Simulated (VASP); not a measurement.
# YS (Pm-3m) in VASP: notebook, part 2 of 2

VASP 6.6.1. The steps go on from the part before.

### Step 5. Relaxation of cell and atoms, r2SCAN, target pressure 45 GPa, at which the enthalpy is minimised

File POSCAR:

```
YS
1.0
    3.3700000000      0.0000000000      0.0000000000
    0.0000000000      3.3700000000      0.0000000000
    0.0000000000      0.0000000000      3.3700000000
Y S
1 1
Direct
    0.0000000000      0.0000000000      0.0000000000
    0.5000000000      0.5000000000      0.5000000000
```

File INCAR.step1:

```
  PREC = Accurate
  ENCUT = 600
  ISMEAR = 0
  SIGMA = 0.05
  LREAL = F
  LASPH = T
  NELM = 60
  GGA = PE
  ALGO = Normal
  EDIFF = 1E-4
  LWAVE = T
  LCHARG = F
```

File INCAR.step2:

```
  PREC = Accurate
  ENCUT = 600
  EDIFF = 1E-6
  ISMEAR = 0
  SIGMA = 0.05
  LREAL = F
  LASPH = T
  NELM = 60
  ALGO = Normal
  ISIF = 3
  LWAVE = F
  LCHARG = F
  METAGGA = R2SCAN
  LMIXTAU = T
  IBRION = 2
  NSW = 80
  EDIFFG = -0.02
  PSTRESS = 450.0
  ISTART = 1
```

File KPOINTS:

```
Automatic mesh
0
Gamma
  6 6 6
```

Potentials or basis: VASP PAW PBE potentials, release 64 (Y_sv, S).

Run with:

```console
cat potpaw_PBE.64/Y_sv/POTCAR potpaw_PBE.64/S/POTCAR > POTCAR
cp INCAR.step1 INCAR
mpirun -np 1 vasp_std > vasp.out
cp INCAR.step2 INCAR
mpirun -np 1 vasp_std > vasp.out
```

OUTCAR:

```text
PREC = Accurate
   ENCUT = 600
   EDIFF = 1E-6
   ISMEAR = 0
   LREAL = F
   LASPH = T
   NELM = 60
   ISIF = 3
   METAGGA = R2SCAN
   IBRION = 2
   NSW = 80
   EDIFFG = -0.02
   PSTRESS = 450.0
   ISTART = 1

 ion  position               nearest neighbor table
   1  0.000  0.000  0.000-   2 2.92   2 2.92   2 2.92   2 2.92   2 2.92   2 2.92   2 2.92   2 2.92

   2  0.500  0.500  0.500-   1 2.92   1 2.92   1 2.92   1 2.92   1 2.92   1 2.92   1 2.92   1 2.92

  LATTYP: Found a simple cubic cell.
 ALAT       =     3.3700000000

  Lattice vectors:

 A1 = (   3.3700000000,   0.0000000000,   0.0000000000)
 A2 = (   0.0000000000,   3.3700000000,   0.0000000000)
 A3 = (   0.0000000000,   0.0000000000,   3.3700000000)

Analysis of symmetry for initial positions (statically):
=====================================================================
 Subroutine PRICEL returns:
 Original cell was already a primitive cell.

 Routine SETGRP: Setting up the symmetry group for a
 simple cubic supercell.

 Subroutine GETGRP returns: Found 48 space group operations
 (whereof 48 operations were pure point group operations)
 out of a pool of 48 trial point group operations.

The static configuration has the point symmetry O_h .

Analysis of symmetry for dynamics (positions and initial velocities):
=====================================================================
 Subroutine PRICEL returns:
 Original cell was already a primitive cell.

 Routine SETGRP: Setting up the symmetry group for a
 simple cubic supercell.

 Subroutine GETGRP returns: Found 48 space group operations
 (whereof 48 operations were pure point group operations)
 out of a pool of 48 trial point group operations.

The dynamic configuration has the point symmetry O_h .

 Subroutine INISYM returns: Found 48 space group operations
 (whereof 48 operations are pure point group operations),
 and found     1 'primitive' translations
[... 116 lines left out ...]
   LHFCALC =     F    Hartree Fock is set to
   AEXX    =    0.0000 exact exchange contribution
   IVDW    =     0    specifies the selected vdW correction
   LEPSILON=     F    determine dielectric tensor
   LRPA    =     F    only Hartree local field effects (RPA)
 conjugate gradient relaxation of ions
 non-spin polarized calculation
 Gauss-broadening in eV      SIGMA  =   0.05
  energy-cutoff  :      600.00
  volume of cell :       38.27
 maximum number of plane-waves:      1328
 NGX is ok and might be reduce to    28
   NGX = 13   NGY = 13   NGZ = 13

--------------------------------------- Ionic step        1  -------------------------------------------

 number of electron      17.0000001 magnetization

 Free energy of the ion-electron system (eV)
  ---------------------------------------------------
  ext. energy  EPLUGINS =         0.00000000
  ---------------------------------------------------
  free energy    TOTEN  =       -31.99034120 eV

  energy without entropy =      -31.98837819  energy(sigma->0) =      -31.98935970

------------------------ aborting loop because EDIFF is reached ----------------------------------------

  FORCE on cell =-STRESS in cart. coord.  units (eV):
  Direction    XX          YY          ZZ          XY          YZ          ZX
  --------------------------------------------------------------------------------------
  -------------------------------------------------------------------------------------
  Total        0.7740805      0.7740805      0.7740805     -0.0000000      0.0000000     -0.0000000
  in kB       32.4046251     32.4046251     32.4046251     -0.0000000      0.0000000     -0.0000000
  external PRESSURE =    -417.5953749 kB  Pullay stress =     450.0000000 kB
[... 25 lines left out ...]
--------------------------------------- Ionic step        2  -------------------------------------------

 number of electron      16.9999999 magnetization

 E-fermi :  16.6532     XC(G=0): -16.6491

 val. band max:       16.6333252168   @ k =   0.3333   0.1667   0.1667
 cond. band min:      16.8195467105   @ k =   0.1667   0.0000   0.0000
 fundamental gap:      0.1862214937
 Fermi energy:        16.6531543745

 k-point     1 :       0.0000    0.0000    0.0000
  band No.  band energies     occupation
      1     -28.4208      2.00000
      2      -5.4608      2.00000
      3      -5.4608      2.00000
      4      -5.4608      2.00000
      5      -1.8133      2.00000
      6      10.4974      2.00000
      7      10.4974      2.00000
      8      16.9363      0.00000
      9      16.9363      0.00000
     10      16.9363      0.00000
     11      23.6072      0.00000
     12      31.0160      0.00000
[... 396 lines left out ...]
--------------------------------------- Ionic step        5  -------------------------------------------

 number of electron      17.0000000 magnetization

 Free energy of the ion-electron system (eV)
  ---------------------------------------------------
  ext. energy  EPLUGINS =         0.00000000
  ---------------------------------------------------
  free energy    TOTEN  =       -30.96519511 eV

  energy without entropy =      -30.96318108  energy(sigma->0) =      -30.96418809

 E-fermi :   9.7397     XC(G=0): -12.8381

 val. band max:        9.3841376676   @ k =   0.3333   0.3333   0.0000
 cond. band min:       9.7743340859   @ k =   0.5000   0.3333   0.1667
 fundamental gap:      0.3901964183
 Fermi energy:         9.7396820417

 k-point     1 :       0.0000    0.0000    0.0000
  band No.  band energies     occupation
      1     -34.5777      2.00000
      2     -13.5784      2.00000
      3     -13.5784      2.00000
      4     -13.5784      2.00000
      5      -7.3078      2.00000
      6       6.8943      2.00000
      7       6.8943      2.00000
      8       6.8943      2.00000
      9       7.0788      2.00000
     10       7.0788      2.00000
     11      14.3906      0.00000
     12      15.3663      0.00000
[... 316 lines left out ...]
  energy  without entropy=      -30.9631810796  energy(sigma->0) =      -30.96418809

  enthalpy is  TOTEN    =       -22.4742283140 eV   P V=        8.4909667956

 reached required accuracy - stopping structural energy minimisation
```

OUTCAR.step1:

```text
PREC = Accurate
   ENCUT = 600
   ISMEAR = 0
   LREAL = F
   LASPH = T
[... 515 lines left out ...]
 -----------------------------------------------------------------------------------
      0.00000      0.00000      0.00000         0.000000      0.000000      0.000000
      1.68500      1.68500      1.68500         0.000000      0.000000      0.000000
 -----------------------------------------------------------------------------------
    total drift:                               -0.000000      0.000000      0.000000

  FREE ENERGIE OF THE ION-ELECTRON SYSTEM (eV)
  ---------------------------------------------------
  free  energy   TOTEN  =       -13.8385569460 eV

  energy  without entropy=      -13.8365936601  energy(sigma->0) =      -13.83757530
```

It took 2.5 min on 1 thread of Intel Xeon 6975P-C (Granite Rapids), shared host; peak memory 0.21 GiB.

What came out:

```yaml
Free_energy: -30.9652 eV
Relaxed_volume: 15.12 Å³/atom
Relaxed_cell: a = 3.115 Å, b = 3.115 Å, c = 3.115 Å, α = 90.00°, β = 90.00°, γ = 90.00°
Space_group_after_relaxing_to_0.1_Å: Pm-3m (No. 221)
Energy_change_on_relaxing_the_run_minimises_the_enthalpy: +512.6 meV/atom
Ionic_steps: 5
Pressure_after_relaxing: 45.2 GPa
Band_gap_on_the_k_mesh: zero (an odd number of electrons rules out a gap without spin polarisation)
```

The path:
| step | energy change (eV) | largest force (eV/Å) | pressure (GPa) | volume (Å³) |
| --- | --- | --- | --- | --- |
| 1 | 0.0000 | 0.0000 | 3.24 | 38.27 |
| 2 | 15.9966 | 0.0000 | 450.03 | 16.76 |
| 3 | 0.6063 | 0.0000 | 31.70 | 31.99 |
| 4 | 0.8468 | 0.0000 | 39.58 | 30.91 |
| 5 | 1.0251 | 0.0000 | 45.15 | 30.23 |

Final structure:
```
Y S
1.0
     3.11519    0.00000    0.00000
     0.00000    3.11519    0.00000
     0.00000    0.00000    3.11519
Y S
1 1
Cartesian
  0.0000 0.0000 0.0000
  1.5576 1.5576 1.5576
```

Levels at points of the mesh, in eV from the Fermi level:
| k point | band 6 | band 7 | band 8 | band 9 | band 10 | band 11 | band 12 |
| --- | --- | --- | --- | --- | --- | --- | --- |
| (0.00, 0.00, 0.00) | -2.85 | -2.85 | -2.85 | -2.66 | -2.66 | 4.65 | 5.63 |
| (0.50, 0.00, 0.00) | -8.75 | -4.14 | -4.14 | -0.79 | 4.03 | 5.82 | 5.83 |
| (0.50, 0.50, 0.00) | -6.06 | -6.06 | -2.23 | -1.56 | 1.48 | 1.48 | 2.48 |
| (0.50, 0.50, 0.50) | -8.33 | -8.33 | -8.33 | 5.34 | 5.34 | 5.34 | 8.03 |

Caveat: the cell is relaxed towards a set pressure, so the run minimises the enthalpy, not the energy; the volume moved by over 15 % at a fixed basis, so the end points are rough; the PAW data sets were made with another functional, which shifts forces and pressure a little.

### Step 6. Overview

```tsv
cell	gap on the mesh (eV)	pressure (GPa)
relaxed	none	0.0
relaxed to 15 GPa	none	15.0
relaxed to 30 GPa	none	30.0
relaxed to 45 GPa	none	45.2
```

Alike in all rows: task relaxation of cell and atoms; level r2SCAN; potentials or basis VASP PAW PBE potentials, release 64 (Y_sv, S); no spin polarisation; k mesh 6 × 6 × 6; cutoff (eV) 600; smearing gaussian 0.05 eV.

Caveats: the PAW data sets were made with another functional, which shifts forces and pressure a little; the cell is relaxed towards a set pressure, so the run minimises the enthalpy, not the energy (at least some runs); the volume moved by over 15 % at a fixed basis, so the end points are rough (at least some runs).

Absolute energies hang on the potentials; compare differences alone.
